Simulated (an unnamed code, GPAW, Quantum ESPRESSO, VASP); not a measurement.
# Code comparison for SrGe₂Ru₂ (I4/mmm, 5 atoms in the cell)

Self-consistent single point.

```
CELL_PARAMETERS angstrom
     -2.15241     2.15241     5.14697
      2.15241    -2.15241     5.14697
      2.15241     2.15241    -5.14697
ATOMIC_POSITIONS crystal
  Sr 0.00000 0.00000 0.00000
  Ge 0.64218 0.64218 0.00000
  Ge 0.35782 0.35782 0.00000
  Ru 0.75000 0.25000 0.50000
  Ru 0.25000 0.75000 0.50000
```

Shared settings, as the unnamed code writes them: kpoints.mp_grid.grid = 6 6 6; scf.occupations.method = gaussian; scf.occupations.width = 0.0037 Ry. Potentials and cutoffs stand in the table.

| code | model | pressure (GPa) | largest force (eV/Å) | cutoff |
|---|---|---|---|---|
| GPAW | PBEsol, GPAW PAW datasets PBEsol (made by gpaw-setup) | -0.74 | 0.101 | 600 eV |
| VASP | PBEsol, VASP's PBE PAW potentials (set 64) | -1.58 | 0.115 | 300 eV |
| Quantum ESPRESSO | PBEsol, GBRV 1.5 ultrasoft (PBESOL) pseudopotentials | -1.01 | 0.095 | 50 Ry |
| unnamed code | PBEsol, PAW files made with PBE | -0.94 | 0.108 | default |

On the unnamed code's run: spin polarisation is off.

The spread over the programs that give each value: pressure within 0.84 GPa; largest force within 0.020 eV/Å.

The unnamed code's pressure is given at a fixed set of plane waves, as the other plane-wave codes print theirs; with its correction for the finite basis it is -0.85 GPa.

VASP's run is marked for a possible Pulay error in its stress at this cutoff; no cutoff test was made.

The starting cell comes from a database of computed structures (which also holds hypothetical and non-ambient phases and stackings), without a prior relaxation at this level. Its lattice was rescaled by a random factor within 2.5 % of one.

Left out of this page: CP2K, Elk and SIESTA (not drawn, or without a comparable value).

Keys are those of the unnamed code.
